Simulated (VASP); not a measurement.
# GdNi: structure and properties in VASP, part 3 of 14

Wanted: the relaxed cell of GdNi and its properties. The start is a cell from a database of measured crystal structures.

VASP 6.6.1, plane waves and PAW; the level of theory is named at each step.

Still holding for the runs below: The k-mesh is coarse for a metal. A U on the itinerant d states of such a compound is hard to justify; it moves the bands at the Fermi level and favours large moments.

So far, largest spin moment in the PAW sphere (μB): step 2 (magnetic order: ferromagnetic) 7.01.

### 3. Magnetic order: antiferromagnetic within the cell

This step: PBEsol, DFT+U (Gd f 7 eV, Ni d 3 eV), spin-polarised from an antiferromagnetic start; plane waves and PAW (Gd, Ni) (VASP 6.6.1).

Next, a pattern with opposite moments.

The input, INCAR:

```
SYSTEM = GdNi
PREC = Accurate
ENCUT = 450
EDIFF = 1E-06
NELM = 150
ISMEAR = 1
SIGMA = 0.2
LREAL = .FALSE.
ALGO = Normal
GGA = PS
NBANDS = 36
ISPIN = 2
MAGMOM = 7 -7 1 -1
LDAU = .TRUE.
LDAUTYPE = 2
LDAUL = 3 2
LDAUU = 7 3
LDAUJ = 0 0
LDAUPRINT = 1
LASPH = .TRUE.
LMAXMIX = 6
AMIX = 0.2
BMIX = 1E-04
AMIX_MAG = 0.8
BMIX_MAG = 1E-04
LORBIT = 11
LWAVE = .FALSE.
LCHARG = .FALSE.
KPAR = 8
ISIF = 2
```

The input, POSCAR:

```
GdNi
1.0
    1.8890000000     -5.1825000000      0.0000000000
    1.8890000000      5.1825000000      0.0000000000
    0.0000000000      0.0000000000      4.2210000000
Gd Ni
2 2
Direct
    0.8600000000      0.1400000000      0.2500000000
    0.1400000000      0.8600000000      0.7500000000
    0.5720000000      0.4280000000      0.2500000000
    0.4280000000      0.5720000000      0.7500000000
```

The input, KPOINTS:

```
Automatic mesh
0
Gamma
6 6 5
0 0 0
```

PAW data sets: Gd and Ni (PBE family, release 64).

Launch:

```
> mpirun -np 8 vasp_std
```

What it wrote:

```text
[banner, memory and clock lines left out]
running    8 mpi-ranks, on    1 nodes
 distrk:  each k-point on    1 cores,    8 groups
 distr:  one band on    1 cores,    1 groups

 POSCAR found type information on POSCAR GdNi
 POSCAR found :  2 types and       4 ions
 [... a notice as in an earlier step ...]

 [... a notice as in an earlier step ...]

 LDA part: xc-table for (Slater+PW92), standard interpolation
 POSCAR, INCAR and KPOINTS ok, starting setup
 FFT: planning ... GRIDC
 FFT: planning ... GRID_SOFT
 FFT: planning ... GRID
 WAVECAR not read
 entering main loop
       N       E                     dE             d eps       ncg     rms          rms(c)
DAV:   1     0.405600781354E+03    0.40560E+03   -0.18068E+04  8016   0.675E+03
DAV:   2     0.806783690596E+02   -0.32492E+03   -0.30045E+03  7448   0.518E+02
DAV:   3    -0.580241304501E+01   -0.86481E+02   -0.84162E+02  8880   0.276E+02
DAV:   4    -0.177071318515E+02   -0.11905E+02   -0.11758E+02 10956   0.106E+02
DAV:   5    -0.206436953817E+02   -0.29366E+01   -0.29240E+01 11168   0.458E+01    0.692E+01
DAV:   6    -0.320879745314E+02   -0.11444E+02   -0.21565E+01  9648   0.239E+02    0.743E+01
DAV:   7    -0.326697682224E+02   -0.58179E+00   -0.69009E+00 10936   0.331E+01    0.514E+01
DAV:   8    -0.333532425746E+02   -0.68347E+00   -0.55737E+00 10320   0.405E+01    0.516E+01
DAV:   9    -0.331005070648E+02    0.25274E+00   -0.27911E+00 10420   0.132E+01    0.367E+01
DAV:  10    -0.330804008768E+02    0.20106E-01   -0.67348E-01  9984   0.814E+00    0.144E+01
DAV:  11    -0.331157625153E+02   -0.35362E-01   -0.19877E-01  9992   0.575E+00    0.855E+00
DAV:  12    -0.331222601921E+02   -0.64977E-02   -0.54586E-02 10376   0.248E+00    0.676E+00
DAV:  13    -0.331230478310E+02   -0.78764E-03   -0.15707E-02 10040   0.872E-01    0.713E+00
DAV:  14    -0.331235273331E+02   -0.47950E-03   -0.42143E-03  9808   0.677E-01    0.607E+00
DAV:  15    -0.331234910760E+02    0.36257E-04   -0.17418E-03 10360   0.473E-01    0.521E+00
DAV:  16    -0.331221483353E+02    0.13427E-02   -0.91683E-03  9888   0.126E+00    0.234E+00
DAV:  17    -0.331221351248E+02    0.13211E-04   -0.22502E-03  9976   0.416E-01    0.207E+00
DAV:  18    -0.331218633922E+02    0.27173E-03   -0.63789E-04 10752   0.399E-01    0.160E+00
DAV:  19    -0.331216022985E+02    0.26109E-03   -0.60611E-04 11032   0.370E-01    0.976E-01
DAV:  20    -0.331215592184E+02    0.43080E-04   -0.53177E-04 11136   0.392E-01    0.230E-01
DAV:  21    -0.331215589361E+02    0.28227E-06   -0.21704E-04 10904   0.165E-01    0.111E-01
DAV:  22    -0.331215629064E+02   -0.39703E-05   -0.37938E-05  9632   0.520E-02    0.112E-01
DAV:  23    -0.331215632312E+02   -0.32485E-06   -0.10541E-05  8736   0.325E-02    0.934E-02
DAV:  24    -0.331215625605E+02    0.67075E-06   -0.16911E-06  4512   0.263E-02
   1 F= -.33121563E+02 E0= -.33118097E+02  d E =-.103962E-01  mag=    -0.0000
```

It took 53 s on 8 MPI ranks of Intel Xeon 6975P-C (Granite Rapids), shared host; peak memory 2.8 GiB; 5.5 min of CPU time.

Parts of OUTCAR (step 3):

```text
 Found     39 irreducible k-points:

   k-points           NKPTS =     39   k-points in BZ     NKDIM =     39   number of bands    NBANDS=     36

   NELECT =      56.0000    total number of electrons

atom =   1  type =  1  l = 3

 onsite density matrix

spin component  1

  0.9905  0.0000  0.0001 -0.0000 -0.0000 -0.0000 -0.0000
  0.0000  0.9906  0.0000  0.0000  0.0000  0.0000 -0.0000
  0.0001  0.0000  0.9904  0.0000  0.0000  0.0000 -0.0000
 -0.0000  0.0000  0.0000  0.9908 -0.0000 -0.0002  0.0000
 -0.0000  0.0000  0.0000 -0.0000  0.9904  0.0000 -0.0000
 -0.0000  0.0000  0.0000 -0.0002  0.0000  0.9906  0.0000
 -0.0000 -0.0000 -0.0000  0.0000 -0.0000  0.0000  0.9905

spin component  2

  0.0025  0.0000  0.0006  0.0000  0.0000  0.0000 -0.0000
  0.0000  0.0029  0.0000 -0.0000  0.0000 -0.0000 -0.0000
  0.0006  0.0000  0.0022 -0.0000  0.0000 -0.0000 -0.0000
  0.0000 -0.0000 -0.0000  0.0024  0.0000 -0.0004 -0.0000
  0.0000  0.0000  0.0000  0.0000  0.0028 -0.0000  0.0005
  0.0000 -0.0000 -0.0000 -0.0004 -0.0000  0.0034  0.0000
 -0.0000 -0.0000 -0.0000 -0.0000  0.0005  0.0000  0.0027

 occupancies and eigenvectors

  o =  0.0017  v =  0.0000  0.0000  0.0000  0.0000  0.0000  0.0000  0.0000  0.6189  0.0000 -0.7855 -0.0000  0.0000 -0.0000 -0.0000      0.0000  0.0000  0.0000  0.0000  0.0000  0.0000  0.0000  0.0000  0.0000  0.0000  0.0000  0.0000  0.0000  0.0000
  o =  0.0022  v =  0.0000  0.0000  0.0000  0.0000  0.0000  0.0000  0.0000  0.0000  0.0000 -0.0000 -0.0000 -0.6588 -0.0000  0.7523      0.0000  0.0000  0.0000  0.0000  0.0000  0.0000  0.0000  0.0000  0.0000  0.0000  0.0000  0.0000  0.0000  0.0000
  o =  0.0022  v =  0.0000  0.0000  0.0000  0.0000  0.0000  0.0000  0.0000 -0.0000  0.0000  0.0000 -0.9369  0.0000 -0.3495 -0.0000      0.0000  0.0000  0.0000  0.0000  0.0000  0.0000  0.0000  0.0000  0.0000  0.0000  0.0000  0.0000  0.0000  0.0000
  o =  0.0029  v =  0.0000  0.0000  0.0000  0.0000  0.0000  0.0000  0.0000 -0.0000  1.0000 -0.0000  0.0000 -0.0000 -0.0000 -0.0000      0.0000  0.0000  0.0000  0.0000  0.0000  0.0000  0.0000  0.0000  0.0000  0.0000  0.0000  0.0000  0.0000  0.0000
  o =  0.0030  v =  0.0000  0.0000  0.0000  0.0000  0.0000  0.0000  0.0000  0.7855  0.0000  0.6189  0.0000  0.0000 -0.0000  0.0000      0.0000  0.0000  0.0000  0.0000  0.0000  0.0000  0.0000  0.0000  0.0000  0.0000  0.0000  0.0000  0.0000  0.0000
  o =  0.0033  v =  0.0000  0.0000  0.0000  0.0000  0.0000  0.0000  0.0000 -0.0000  0.0000 -0.0000  0.0000  0.7523  0.0000  0.6588      0.0000  0.0000  0.0000  0.0000  0.0000  0.0000  0.0000  0.0000  0.0000  0.0000  0.0000  0.0000  0.0000  0.0000
  o =  0.0035  v =  0.0000  0.0000  0.0000  0.0000  0.0000  0.0000  0.0000  0.0000  0.0000  0.0000 -0.3495 -0.0000  0.9369 -0.0000      0.0000  0.0000  0.0000  0.0000  0.0000  0.0000  0.0000  0.0000  0.0000  0.0000  0.0000  0.0000  0.0000  0.0000
  o =  0.9903  v = -0.6553  0.0000  0.7553 -0.0000 -0.0000 -0.0000 -0.0000  0.0000  0.0000  0.0000  0.0000  0.0000  0.0000  0.0000      0.0000  0.0000  0.0000  0.0000  0.0000  0.0000  0.0000  0.0000  0.0000  0.0000  0.0000  0.0000  0.0000  0.0000
  o =  0.9904  v =  0.0000 -0.0000  0.0000 -0.0000  0.9578 -0.0000  0.2874  0.0000  0.0000  0.0000  0.0000  0.0000  0.0000  0.0000      0.0000  0.0000  0.0000  0.0000  0.0000  0.0000  0.0000  0.0000  0.0000  0.0000  0.0000  0.0000  0.0000  0.0000
  o =  0.9905  v =  0.0000  0.0000  0.0000 -0.0000 -0.2874 -0.0000  0.9578  0.0000  0.0000  0.0000  0.0000  0.0000  0.0000  0.0000      0.0000  0.0000  0.0000  0.0000  0.0000  0.0000  0.0000  0.0000  0.0000  0.0000  0.0000  0.0000  0.0000  0.0000
  o =  0.9905  v =  0.0000 -0.0000  0.0000  0.5268 -0.0000  0.8500  0.0000  0.0000  0.0000  0.0000  0.0000  0.0000  0.0000  0.0000      0.0000  0.0000  0.0000  0.0000  0.0000  0.0000  0.0000  0.0000  0.0000  0.0000  0.0000  0.0000  0.0000  0.0000
  o =  0.9906  v =  0.0000 -1.0000  0.0000 -0.0000 -0.0000 -0.0000  0.0000  0.0000  0.0000  0.0000  0.0000  0.0000  0.0000  0.0000      0.0000  0.0000  0.0000  0.0000  0.0000  0.0000  0.0000  0.0000  0.0000  0.0000  0.0000  0.0000  0.0000  0.0000
  o =  0.9906  v = -0.7553 -0.0000 -0.6553  0.0000  0.0000  0.0000  0.0000  0.0000  0.0000  0.0000  0.0000  0.0000  0.0000  0.0000      0.0000  0.0000  0.0000  0.0000  0.0000  0.0000  0.0000  0.0000  0.0000  0.0000  0.0000  0.0000  0.0000  0.0000
  o =  0.9909  v =  0.0000  0.0000  0.0000 -0.8500  0.0000  0.5268 -0.0000  0.0000  0.0000  0.0000  0.0000  0.0000  0.0000  0.0000      0.0000  0.0000  0.0000  0.0000  0.0000  0.0000  0.0000  0.0000  0.0000  0.0000  0.0000  0.0000  0.0000  0.0000

atom =   2  type =  1  l = 3

 onsite density matrix

spin component  1

  0.0025  0.0000  0.0006  0.0000  0.0000 -0.0000 -0.0000
  0.0000  0.0029  0.0000 -0.0000  0.0000 -0.0000 -0.0000
  0.0006  0.0000  0.0022 -0.0000  0.0000 -0.0000 -0.0000
  0.0000 -0.0000 -0.0000  0.0024  0.0000 -0.0004 -0.0000
  0.0000  0.0000  0.0000  0.0000  0.0028 -0.0000  0.0005
 -0.0000 -0.0000 -0.0000 -0.0004 -0.0000  0.0034 -0.0000
 -0.0000 -0.0000 -0.0000 -0.0000  0.0005 -0.0000  0.0027

spin component  2

  0.9905  0.0000  0.0001 -0.0000  0.0000 -0.0000 -0.0000
  0.0000  0.9906  0.0000 -0.0000  0.0000  0.0000 -0.0000
  0.0001  0.0000  0.9904  0.0000  0.0000  0.0000 -0.0000
 -0.0000 -0.0000  0.0000  0.9908 -0.0000 -0.0002  0.0000
[...]
o =  0.8878  v =  0.0000  0.0000  0.0000 -1.0000  0.0000  0.0000  0.0000  0.0000  0.0000  0.0000      0.0000  0.0000  0.0000  0.0000  0.0000  0.0000  0.0000  0.0000  0.0000  0.0000

atom =   4  type =  2  l = 2

 onsite density matrix

spin component  1

  0.8745  0.0000 -0.0000 -0.0000  0.0000
  0.0000  0.8222  0.0000 -0.0000 -0.0000
 -0.0000  0.0000  0.8459  0.0000  0.0246
 -0.0000 -0.0000  0.0000  0.8764 -0.0000
  0.0000 -0.0000  0.0246 -0.0000  0.8511

spin component  2

  0.8672  0.0000 -0.0000  0.0000  0.0000
  0.0000  0.8222  0.0000 -0.0000  0.0000
 -0.0000  0.0000  0.8566  0.0000  0.0144
  0.0000 -0.0000  0.0000  0.8878 -0.0000
  0.0000  0.0000  0.0144 -0.0000  0.8508

 occupancies and eigenvectors

  o =  0.8222  v =  0.0000  0.0000  0.0000  0.0000  0.0000  0.0000  1.0000  0.0000 -0.0000 -0.0000      0.0000  0.0000  0.0000  0.0000  0.0000  0.0000  0.0000  0.0000  0.0000  0.0000
  o =  0.8222  v =  0.0000 -1.0000  0.0000  0.0000 -0.0000  0.0000  0.0000  0.0000  0.0000  0.0000      0.0000  0.0000  0.0000  0.0000  0.0000  0.0000  0.0000  0.0000  0.0000  0.0000
  o =  0.8238  v =  0.0000  0.0000  0.7430 -0.0000 -0.6693  0.0000  0.0000  0.0000  0.0000  0.0000      0.0000  0.0000  0.0000  0.0000  0.0000  0.0000  0.0000  0.0000  0.0000  0.0000
  o =  0.8390  v =  0.0000  0.0000  0.0000  0.0000  0.0000  0.0000 -0.0000  0.6330 -0.0000 -0.7741      0.0000  0.0000  0.0000  0.0000  0.0000  0.0000  0.0000  0.0000  0.0000  0.0000
  o =  0.8672  v =  0.0000  0.0000  0.0000  0.0000  0.0000  1.0000  0.0000  0.0000  0.0000  0.0000      0.0000  0.0000  0.0000  0.0000  0.0000  0.0000  0.0000  0.0000  0.0000  0.0000
  o =  0.8684  v =  0.0000  0.0000  0.0000  0.0000  0.0000  0.0000 -0.0000  0.7741 -0.0000  0.6330      0.0000  0.0000  0.0000  0.0000  0.0000  0.0000  0.0000  0.0000  0.0000  0.0000
  o =  0.8733  v =  0.0000  0.0000 -0.6693 -0.0000 -0.7430  0.0000  0.0000  0.0000  0.0000  0.0000      0.0000  0.0000  0.0000  0.0000  0.0000  0.0000  0.0000  0.0000  0.0000  0.0000
  o =  0.8745  v =  1.0000  0.0000  0.0000  0.0000  0.0000  0.0000  0.0000  0.0000  0.0000  0.0000      0.0000  0.0000  0.0000  0.0000  0.0000  0.0000  0.0000  0.0000  0.0000  0.0000
  o =  0.8764  v =  0.0000  0.0000 -0.0000  1.0000 -0.0000  0.0000  0.0000  0.0000  0.0000  0.0000      0.0000  0.0000  0.0000  0.0000  0.0000  0.0000  0.0000  0.0000  0.0000  0.0000
  o =  0.8878  v =  0.0000  0.0000  0.0000  0.0000  0.0000  0.0000  0.0000  0.0000  1.0000  0.0000      0.0000  0.0000  0.0000  0.0000  0.0000  0.0000  0.0000  0.0000  0.0000  0.0000

 E-fermi :   4.6356

 spin component 1
 k-point     1 :       0.0000    0.0000    0.0000
  band No.  band energies     occupation
    ...
     23       2.9561      1.00000
     24       3.0711      1.00000
     25       3.1194      1.00000
     26       3.3257      1.00000
     27       3.4130      1.00000
     28       5.4905     -0.00000
     29       5.8288     -0.00000
     30       5.8390     -0.00000
     31       6.7085     -0.00000
     32       6.7253     -0.00000
    ...

 k-point     2 :       0.1667   -0.0000    0.0000
  band No.  band energies     occupation
    ...
     23       2.9510      1.00000
     24       3.0046      1.00000
     25       3.1256      1.00000
     26       3.3621      1.00000
     27       3.4304      1.00000
     28       4.7715      0.04756
     29       5.2692     -0.00004
     30       6.0056     -0.00000
     31       6.5838     -0.00000
     32       6.6700     -0.00000
    ...

 k-point     3 :       0.3333   -0.0000    0.0000
  band No.  band energies     occupation
    ...
     24       2.9713      1.00000
     25       3.1946      1.00000
     26       3.2676      1.00000
     27       3.5602      1.00000
     28       4.2063      1.00484
     29       4.8894     -0.03518
     30       5.1389     -0.00108
     31       6.3443     -0.00000
     32       6.4528     -0.00000
     33       7.6072     -0.00000
    ...

 k-point     4 :       0.5000   -0.0000    0.0000
  band No.  band energies     occupation
    ...
     25       3.2290      1.00000
     26       3.2866      1.00000
     27       3.4142      1.00000
     28       4.1728      1.00255
     29       4.5777      0.73433
     30       5.2395     -0.00008
     31       5.4590     -0.00000
     32       6.3363     -0.00000
     33       7.2623     -0.00000
     34       8.1128     -0.00000
    ...

  Total       -2.2789943     -2.4812701     -2.5875257      0.0000000      0.0000000      0.0000000
  in kB      -44.1811688    -48.1025397    -50.1624391      0.0000000      0.0000000      0.0000000
  external PRESSURE =     -47.4820492 kB  Pullay stress =       0.0000000 kB

 POSITION                                       TOTAL-FORCE (eV/Angst)
 -----------------------------------------------------------------------------------
      1.88900     -3.73140      1.05525         0.000000     -0.318797      0.000000
      1.88900      3.73140      3.16575         0.000000      0.318797      0.000000
      1.88900     -0.74628      1.05525         0.000000      0.055645      0.000000
      1.88900      0.74628      3.16575         0.000000     -0.055645     -0.000000
 -----------------------------------------------------------------------------------
    total drift:                                0.000000     -0.000000      0.000000

  FREE ENERGIE OF THE ION-ELECTRON SYSTEM (eV)
  ---------------------------------------------------
  free  energy   TOTEN  =       -33.1215625605 eV

  energy  without entropy=      -33.1111663478  energy(sigma->0) =      -33.11809716

 total charge
# of ion       s       p       d       f       tot
--------------------------------------------------
    1        2.067   5.577   0.569   6.947  15.161
    2        2.067   5.577   0.569   6.947  15.161
    3        0.556   0.282   8.528   0.000   9.366
    4        0.556   0.282   8.528   0.000   9.366
--------------------------------------------------
tot          5.247  11.718  18.194  13.894  49.052

 magnetization (x)
# of ion       s       p       d       f       tot
--------------------------------------------------
    1        0.006  -0.071   0.100   6.910   6.945
    2       -0.006   0.071  -0.100  -6.910  -6.945
    3        0.002  -0.001   0.014   0.000   0.015
    4       -0.002   0.001  -0.014   0.000  -0.015
--------------------------------------------------
tot          0.000   0.000   0.000   0.000   0.000

[... 8 parts as in an earlier step ...]

[... 5 further parts left out ...]
```

At this level the cell is under a tension of 4.7 GPa, so at these settings it is away from equilibrium.

This step gave:

| Item | Value |
| --- | --- |
| SCF cycles | 24 |
| bands | 36 |
| free energy (TOTEN) | -33.12 eV |
| energy at zero smearing | -33.12 eV |
| Fermi energy | 4.636 eV |
| pressure | -4.748 GPa |

Spin moment in the PAW sphere by atom:

```
atom  spin moment in the PAW sphere (μB)
 Gd1                                6.95
 Gd2                               -6.95
 Ni3                                0.01
 Ni4                               -0.01
```

Force by atom:

| atom | x (eV/Å) | y (eV/Å) | z (eV/Å) | size |
| --- | --- | --- | --- | --- |
| Gd1 | 0.000 | -0.319 | 0.000 | 0.319 |
| Gd2 | 0.000 | 0.319 | 0.000 | 0.319 |
| Ni3 | 0.000 | 0.056 | 0.000 | 0.056 |
| Ni4 | 0.000 | -0.056 | 0.000 | 0.056 |

The energy lies +15.1 meV an atom from the first pattern. The run ends antiferromagnetic with a largest moment of 6.95 μB, and the mesh shows no gap.

(Part 3 of 14 ends here.)

[Lines on the potential files, build, host, timing and source positions are cut from VASP's logs without a mark.]

[Logs are printed without paths, hosts, clocks, repeated set-up lines and the standing remarks that a program may print on its own settings, such as how far it seeks lower states.]

[Hosts, paths, dates, database ids (printed as entryN), source tags and the programs' standing remarks are cut or masked in the printed files.]

[A measured line is paired with the nearest computed mode of its activity, which favours agreement.]

[In band tables of VASP the shares of atoms and orbitals are scaled to a sum of 1 inside the atoms' spheres.]
